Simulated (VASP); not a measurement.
# Which face does Rb expose?, part 3 of 4

Aim: compare the low-index faces of Rb at one level of theory.

VASP 6.6.1; PBE; plane waves and PAW (Rb_pv).

So far. Step 4 (Surface relaxation, 7 atoms, face Rb(110)): The start already met the threshold, so nothing moved, which says little where the restoring forces are soft. Step 5 (Potential and states of the slab, 7 atoms, face Rb(110)): The vacuum level lies 2.21 eV above the Fermi level at the upper face; both faces agree, as the slab has next to no dipole.

## 6. Surface relaxation, 9 atoms, face Rb(100)

System of this step: Rb(100). The cell holds 9 atoms: 9 Rb. Its edges and angles: a = 5.674 Å, b = 5.674 Å, c = 37.696 Å, α = 90.0°, β = 90.0°, γ = 90.0°. It derives from Rb. 9 layers of bcc Rb, cut at this functional's lattice. Vacuum lies along c.

File INCAR:

```
SYSTEM = Rb
PREC = Normal
ENCUT = 320
EDIFF = 1E-05
NELM = 120
ISMEAR = 1
SIGMA = 0.15
LREAL = .FALSE.
ALGO = Fast
GGA = PE
NBANDS = 40
LORBIT = 11
LWAVE = .FALSE.
LCHARG = .FALSE.
KPAR = 4
LASPH = .TRUE.
IBRION = 2
NSW = 40
ISIF = 2
EDIFFG = -0.03
POTIM = 0.4
MAXMIX = 40
```

File POSCAR:

```
Rb
1.0
    5.6740834000      0.0000000000      0.0000000000
    0.0000000000      5.6740834000      0.0000000000
    0.0000000000      0.0000000000     37.6963336000
Rb
9
Direct
    0.0000000000      0.0000000000      0.1989583400
    0.5000000000      0.5000000000      0.2742187600
    0.0000000000      0.0000000000      0.3494791700
    0.5000000000      0.5000000000      0.4247395900
    0.0000000000      0.0000000000      0.5000000000
    0.5000000000      0.5000000000      0.5752604100
    0.0000000000      0.0000000000      0.6505208300
    0.5000000000      0.5000000000      0.7257812400
    0.0000000000      0.0000000000      0.8010416600
```

File KPOINTS:

```
Automatic mesh
0
Gamma
6 6 1
0 0 0
```

The projector-augmented-wave data sets are Rb_pv (PBE family, release 64).

Started as:

```sh
$ mpirun -np 4 vasp_std
```

What it wrote:

```text
[banner, memory and clock lines left out]
running    4 mpi-ranks, on    1 nodes
 distrk:  each k-point on    1 cores,    4 groups
 distr:  one band on    1 cores,    1 groups

 POSCAR found type information on POSCAR Rb
 POSCAR found :  1 types and       9 ions
 LDA part: xc-table for (Slater+PW92), standard interpolation
 POSCAR, INCAR and KPOINTS ok, starting setup
 FFT: planning ... GRIDC
 FFT: planning ... GRID_SOFT
 FFT: planning ... GRID
 WAVECAR not read
 entering main loop
       N       E                     dE             d eps       ncg     rms          rms(c)
DAV:   1     0.107457237822E+03    0.10746E+03   -0.19413E+04  1184   0.744E+02
DAV:   2    -0.445174700855E+01   -0.11191E+03   -0.10674E+03   896   0.140E+02
DAV:   3    -0.793671674557E+01   -0.34850E+01   -0.33079E+01   984   0.175E+01
DAV:   4    -0.809851811906E+01   -0.16180E+00   -0.16129E+00   992   0.275E+00
DAV:   5    -0.810657895887E+01   -0.80608E-02   -0.80582E-02   992   0.454E-01    0.495E+00
RMM:   6    -0.826738094657E+01   -0.16080E+00   -0.59741E-01   908   0.122E+00    0.327E+00
RMM:   7    -0.824480438359E+01    0.22577E-01   -0.28905E-01   853   0.117E+00    0.299E+00
RMM:   8    -0.790155117376E+01    0.34325E+00   -0.96552E-02   902   0.793E-01    0.597E-01
RMM:   9    -0.788761355704E+01    0.13938E-01   -0.16574E-02   917   0.358E-01    0.188E-01
RMM:  10    -0.788859066288E+01   -0.97711E-03   -0.28961E-03   915   0.163E-01    0.127E-01
RMM:  11    -0.788842009149E+01    0.17057E-03   -0.14472E-03   912   0.942E-02    0.510E-02
RMM:  12    -0.788872906431E+01   -0.30897E-03   -0.66310E-04   866   0.671E-02    0.291E-02
RMM:  13    -0.788875641616E+01   -0.27352E-04   -0.54103E-04   765   0.418E-02    0.131E-02
RMM:  14    -0.788878007388E+01   -0.23658E-04   -0.16560E-04   643   0.194E-02    0.126E-02
RMM:  15    -0.788875848860E+01    0.21585E-04   -0.73369E-05   660   0.185E-02    0.654E-03
RMM:  16    -0.788875405747E+01    0.44311E-05   -0.23917E-05   478   0.815E-03
   1 F= -.78887541E+01 E0= -.78815220E+01  d E =-.788875E+01
 curvature:   0.00 expect dE= 0.000E+00 dE for cont linesearch  0.000E+00
 trial: gam= 0.00000 g(F)=  0.290E-04 g(S)=  0.000E+00 ort = 0.000E+00 (trialstep = 0.100E+01)
 search vector abs. value=  0.290E-04
 reached required accuracy - stopping structural energy minimisation
```

It took 69 s on 4 MPI ranks of Intel Xeon Platinum 8259CL at 2.50GHz (Skylake/Cascade Lake), shared host; peak memory 1.8 GiB.

From OUTCAR (step 6):

```text
   k-points           NKPTS =     10   k-points in BZ     NKDIM =     10   number of bands    NBANDS=     40

   ENCUT  =  320.0 eV  23.52 Ry    4.85 a.u.   8.28  8.28 54.98*2*pi/ulx,y,z

   NELECT =      63.0000    total number of electrons

 E-fermi :  -1.4019

 k-point     1 :       0.0000    0.0000    0.0000
  band No.  band energies     occupation
    ...
     29      -3.1472      2.00000
     30      -2.8688      2.00000
     31      -2.5121      2.00000
     32      -2.0661      2.00000
     33      -1.5851      2.07091
     34      -1.1055     -0.01727
     35      -0.6550     -0.00000
     36      -0.2851     -0.00000
     37      -0.0882     -0.00000
     38       0.0276     -0.00000
    ...

  Total       -0.4690760     -0.4690760     -0.0487331      0.0000000      0.0000000      0.0000000
  in kB       -0.6192460     -0.6192460     -0.0643345      0.0000000      0.0000000      0.0000000
  external PRESSURE =      -0.4342755 kB  Pullay stress =       0.0000000 kB

 POSITION                                       TOTAL-FORCE (eV/Angst)
 -----------------------------------------------------------------------------------
      0.00000      0.00000      7.50000         0.000000     -0.000000     -0.005039
      2.83704      2.83704     10.33704         0.000000      0.000000      0.009590
      0.00000      0.00000     13.17408         0.000000     -0.000000     -0.009908
      2.83704      2.83704     16.01113        -0.000000      0.000000      0.012674
      0.00000      0.00000     18.84817         0.000000     -0.000000      0.000000
      2.83704      2.83704     21.68521         0.000000     -0.000000     -0.012674
      0.00000      0.00000     24.52225         0.000000     -0.000000      0.009908
      2.83704      2.83704     27.35929        -0.000000      0.000000     -0.009590
      0.00000      0.00000     30.19633         0.000000      0.000000      0.005039
 -----------------------------------------------------------------------------------
    total drift:                               -0.000000      0.000000      0.000000

  FREE ENERGIE OF THE ION-ELECTRON SYSTEM (eV)
  ---------------------------------------------------
  free  energy   TOTEN  =        -7.8887540575 eV

  energy  without entropy=       -7.8670579430  energy(sigma->0) =       -7.88152202

[... 1 part as in an earlier step ...]

[... 15 further parts left out ...]
```

CONTCAR:

```
Rb
   1.00000000000000
     5.6740833999999998    0.0000000000000000    0.0000000000000000
     0.0000000000000000    5.6740833999999998    0.0000000000000000
     0.0000000000000000    0.0000000000000000   37.6963336000000027
  Rb
     9
Direct
     0.0000000000000000    0.0000000000000000    0.1989583399999972
     0.5000000000000000    0.5000000000000000    0.2742187599999966
     0.0000000000000000    0.0000000000000000    0.3494791700000022
     0.5000000000000000    0.5000000000000000    0.4247395900000015
     0.0000000000000000    0.0000000000000000    0.5000000000000000
     0.5000000000000000    0.5000000000000000    0.5752604099999985
     0.0000000000000000    0.0000000000000000    0.6505208299999978
     0.5000000000000000    0.5000000000000000    0.7257812400000034
     0.0000000000000000    0.0000000000000000    0.8010416600000028
```

The run keeps the 16 symmetry operations of its start, so it cannot find a distortion of lower symmetry.

No atom moved by 0.005 Å in the relaxation.

Numbers from this step:

| Quantity | Value |
| --- | --- |
| electronic cycles | 16 |
| electrons | 63 |
| free energy (TOTEN) | -7.889 eV |
| energy at zero smearing | -7.882 eV |
| Fermi energy | -1.402 eV |

The start already met the threshold, so nothing moved, which says little where the restoring forces are soft.

## 7. Vacuum level and density of states, 9 atoms, face Rb(100)

File INCAR:

```
SYSTEM = Rb
PREC = Normal
ENCUT = 320
EDIFF = 1E-06
NELM = 120
ISMEAR = 1
SIGMA = 0.15
LREAL = .FALSE.
ALGO = Fast
GGA = PE
NBANDS = 40
LORBIT = 11
LWAVE = .FALSE.
LCHARG = .TRUE.
KPAR = 4
LASPH = .TRUE.
IDIPOL = 3
LDIPOL = .TRUE.
DIPOL = 0.5 0.5 0.5
LVHAR = .TRUE.
LVACPOTAV = .TRUE.
NEDOS = 1500
```

POSCAR is that of step 6.

KPOINTS is that of step 6.

Started as:

```sh
$ mpirun -np 4 vasp_std
```

What it wrote:

```text
[... set-up lines as in an earlier step ...]
 entering main loop
       N       E                     dE             d eps       ncg     rms          rms(c)
[... 1 cycle as in an earlier step ...]
DAV:   2    -0.445174700863E+01   -0.11191E+03   -0.10674E+03   896   0.140E+02
DAV:   3    -0.793671674561E+01   -0.34850E+01   -0.33079E+01   984   0.175E+01
DAV:   4    -0.809851811900E+01   -0.16180E+00   -0.16129E+00   992   0.275E+00
DAV:   5    -0.810657895847E+01   -0.80608E-02   -0.80582E-02   992   0.454E-01    0.495E+00
RMM:   6    -0.826736325999E+01   -0.16078E+00   -0.59736E-01  1046   0.122E+00    0.327E+00
RMM:   7    -0.824378569127E+01    0.23578E-01   -0.38938E-01  1024   0.117E+00    0.295E+00
RMM:   8    -0.790471747715E+01    0.33907E+00   -0.98706E-02  1029   0.787E-01    0.633E-01
RMM:   9    -0.788820742928E+01    0.16510E-01   -0.18182E-02  1055   0.378E-01    0.179E-01
RMM:  10    -0.788851693336E+01   -0.30950E-03   -0.30305E-03  1050   0.161E-01    0.131E-01
RMM:  11    -0.788849090907E+01    0.26024E-04   -0.13941E-03  1056   0.968E-02    0.571E-02
RMM:  12    -0.788870882809E+01   -0.21792E-03   -0.70345E-04  1051   0.695E-02    0.289E-02
RMM:  13    -0.788876860337E+01   -0.59775E-04   -0.50506E-04  1060   0.420E-02    0.155E-02
RMM:  14    -0.788877543380E+01   -0.68304E-05   -0.15849E-04   959   0.216E-02    0.132E-02
RMM:  15    -0.788877085316E+01    0.45806E-05   -0.92206E-05   986   0.219E-02    0.738E-03
RMM:  16    -0.788874969526E+01    0.21158E-04   -0.30069E-05   845   0.937E-03    0.448E-03
RMM:  17    -0.788883643094E+01   -0.86736E-04   -0.31459E-05   866   0.108E-02    0.501E-03
RMM:  18    -0.788884890494E+01   -0.12474E-04   -0.58033E-06   737   0.480E-03    0.246E-03
RMM:  19    -0.788888687256E+01   -0.37968E-04   -0.13501E-05   828   0.904E-03    0.229E-03
RMM:  20    -0.788889070697E+01   -0.38344E-05   -0.15800E-06   615   0.273E-03    0.127E-03
RMM:  21    -0.788889197383E+01   -0.12669E-05   -0.76450E-07   569   0.246E-03    0.278E-04
RMM:  22    -0.788889231073E+01   -0.33689E-06   -0.11510E-07   288   0.918E-04
 [... a notice as in an earlier step ...]

   1 F= -.78888923E+01 E0= -.78816644E+01  d E =-.216836E-01
```

Elapsed: 1.7 min, on 4 MPI ranks; peak memory 1.8 GiB; 6.7 min of CPU time.

Parts of OUTCAR (step 7):

```text
   NELECT =      63.0000    total number of electrons

 dipolmoment           0.000000      0.000000     -0.000000 electrons x Angstroem

 E-fermi :  -1.4006

 k-point     1 :       0.0000    0.0000    0.0000
  band No.  band energies     occupation
    ...
     29      -3.1461      2.00000
     30      -2.8675      2.00000
     31      -2.5107      2.00000
     32      -2.0647      2.00000
     33      -1.5841      2.07091
     34      -1.1044     -0.01734
     35      -0.6602     -0.00000
     36      -0.3044     -0.00000
     37      -0.0871     -0.00000
     38       0.0287     -0.00000
    ...

  Total       -0.4755794     -0.4755794     -0.0522220      0.0000000      0.0000000      0.0000000
  in kB       -0.6278315     -0.6278315     -0.0689404      0.0000000      0.0000000      0.0000000
  external PRESSURE =      -0.4415345 kB  Pullay stress =       0.0000000 kB

 POSITION                                       TOTAL-FORCE (eV/Angst)
 -----------------------------------------------------------------------------------
      0.00000      0.00000      7.50000         0.000000      0.000000     -0.003952
      2.83704      2.83704     10.33704         0.000000     -0.000000      0.010226
      0.00000      0.00000     13.17408        -0.000000      0.000000     -0.008972
      2.83704      2.83704     16.01113         0.000000     -0.000000      0.012481
      0.00000      0.00000     18.84817         0.000000      0.000000      0.000000
      2.83704      2.83704     21.68521        -0.000000     -0.000000     -0.012481
      0.00000      0.00000     24.52225        -0.000000      0.000000      0.008972
      2.83704      2.83704     27.35929         0.000000     -0.000000     -0.010226
      0.00000      0.00000     30.19633        -0.000000      0.000000      0.003952
 -----------------------------------------------------------------------------------
    total drift:                               -0.000000      0.000000      0.000000

  FREE ENERGIE OF THE ION-ELECTRON SYSTEM (eV)
  ---------------------------------------------------
  free  energy   TOTEN  =        -7.8888923107 eV

  energy  without entropy=       -7.8672086868  energy(sigma->0) =       -7.88166444

 vacuum level on the upper side and lower side of the slab         0.719         0.719

[... 8 parts as in an earlier step ...]

[... 9 further parts left out ...]
```

This step gave:

```yaml
electronic_cycles: 22
fermi_energy: -1.401 eV
vacuum_levels: 0.7306, 0.7306 eV
work_functions_of_the_upper_and_lower_face: 2.131, 2.131 eV
```

The planar average of the electrostatic potential oscillates, so the rows of the table below give means over windows of 2.92 Å about each position, cut where the curve ends. Its maxima inside the range that stand out by 2 % of the span (Å: eV): 10.2: 1.20, 13.1: 1.19, 16.2: 1.16, 18.8: 1.24, 21.5: 1.16, 24.6: 1.19, 27.5: 1.20. Its minima: 8.6: 0.984, 11.7: 0.996, 14.7: 0.980, 17.3: 1.02, 20.4: 1.02, 23.0: 0.980, 26.0: 0.996, 29.1: 0.984.

Zero at the Fermi level. The planar average of the electrostatic potential by height; means over each step:

height (Å), planar average of the electrostatic potential (eV) and a bar from the least value:
```
     1.46       2.13 ##############################
     4.38       2.00 ##########################
     7.30       1.09 
    10.22       1.11 #
    13.14       1.09 
    16.06       1.09 
    18.98       1.14 ##
    21.90       1.08 
    24.82       1.09 
    27.74       1.11 #
    30.66       1.16 ##
    33.58       2.04 ###########################
    36.50       2.14 ##############################
```

Density of states in the PAW spheres, an atom over height of the layer and energy from the Fermi level.

Values in states/eV, 22 rows by 9 columns, each cell a mean:
```
0.246 0.261 0.279 0.275 0.275 0.275 0.279 0.261 0.246
0.221 0.199 0.203 0.204 0.203 0.204 0.203 0.199 0.221
0.166 0.175 0.197 0.179 0.160 0.179 0.197 0.175 0.166
0.111 0.115 0.094 0.108 0.113 0.108 0.094 0.115 0.111
0.075 0.108 0.103 0.106 0.105 0.106 0.103 0.108 0.075
0.031 0.059 0.062 0.053 0.049 0.053 0.062 0.059 0.031
0.004 0.009 0.014 0.015 0.014 0.015 0.014 0.009 0.004
0.000 0.000 0.000 0.000 0.000 0.000 0.000 0.000 0.000
0.000 0.000 0.000 0.000 0.000 0.000 0.000 0.000 0.000
0.000 0.000 0.000 0.000 0.000 0.000 0.000 0.000 0.000
0.000 0.000 0.000 0.000 0.000 0.000 0.000 0.000 0.000
0.000 0.000 0.000 0.000 0.000 0.000 0.000 0.000 0.000
0.000 0.000 0.000 0.000 0.000 0.000 0.000 0.000 0.000
0.000 0.000 0.000 0.000 0.000 0.000 0.000 0.000 0.000
0.000 0.000 0.000 0.000 0.000 0.000 0.000 0.000 0.000
0.000 0.000 0.000 0.000 0.000 0.000 0.000 0.000 0.000
0.000 0.000 0.000 0.000 0.000 0.000 0.000 0.000 0.000
0.000 0.000 0.000 0.000 0.000 0.000 0.000 0.000 0.000
0.000 0.000 0.000 0.000 0.000 0.000 0.000 0.000 0.000
0.000 0.000 0.000 0.000 0.000 0.000 0.000 0.000 0.000
0.000 0.000 0.000 0.000 0.000 0.000 0.000 0.000 0.000
0.000 0.000 0.000 0.000 0.000 0.000 0.000 0.000 0.000
```
Columns: height of the layer (Å) from 7.5 to 30.2; rows upwards: energy from the Fermi level (eV) from -7.9 to 0.5.

Valence density in the ca plane at fractional y = 0.000, with atoms of Rb within 0.2 Å of it. It is the smooth field of the valence electrons, not physical close to the nuclei.

Ten steps, logarithmic in the rise over the least value, from '0' (0.0 e/Å³) to '9' (1.7 e/Å³), each cell a mean:
```
98631111112479999752111111258999874100000000
87521111111368898642111111246898753100000000
65311111111245666421111111124666532100000000
32111111111123333211111111112333311000000000
11111111111111111111111111111111110000000000
11111111111111111111111111111111100000000000
11111111111111111111111111111111000000000000
11111111111111111111111111111111000000000000
11111111111111111111111111111111000000000000
11111111111111111111111111111111100000000000
22111111111112222111111111112222210000000000
53211111111134554321111111123455421000000000
76421111111357887531111111236788642100000000
98531111112478998742111111257999863100000000
98631111112479999852111111358999974200000000
```
Columns run along c (16.0 Å, from fractional 0.51 to 0.93 of the cell), rows up along a (5.7 Å). Atoms in or near the plane, at fractional coordinates: Rb at (0.65, 0.00), Rb at (0.80, 0.00).

The map of layer states is cut here 0.5 eV above the Fermi level, so it leaves out the states above that.

The vacuum level lies 2.13 eV above the Fermi level at the upper face; both faces agree, as the slab has next to no dipole.

The program found no field-free point at its default tolerance, and its printed vacuum level lies off the flat part of the planar average, by -0.01 eV at the upper face; the levels here are read from the flat part.

On this mesh the fine structure of the density of states is sampling noise, and high empty states may be cut by the number of bands.

(Continued in part 4 of 4.)

[Lines on the potential files, build, host, timing and source positions are cut from VASP's logs without a mark.]

[Logs are printed without paths, hosts, clocks, repeated set-up lines and the standing remarks that a program may print on its own settings, such as how far it seeks lower states.]

[Hosts, paths, dates, database ids (printed as entryN), source tags and the programs' standing remarks are cut or masked in the printed files.]

[Runs that stopped without an error message from VASP are left out.]

[In band tables of VASP the shares of atoms and orbitals are scaled to a sum of 1 inside the atoms' spheres.]
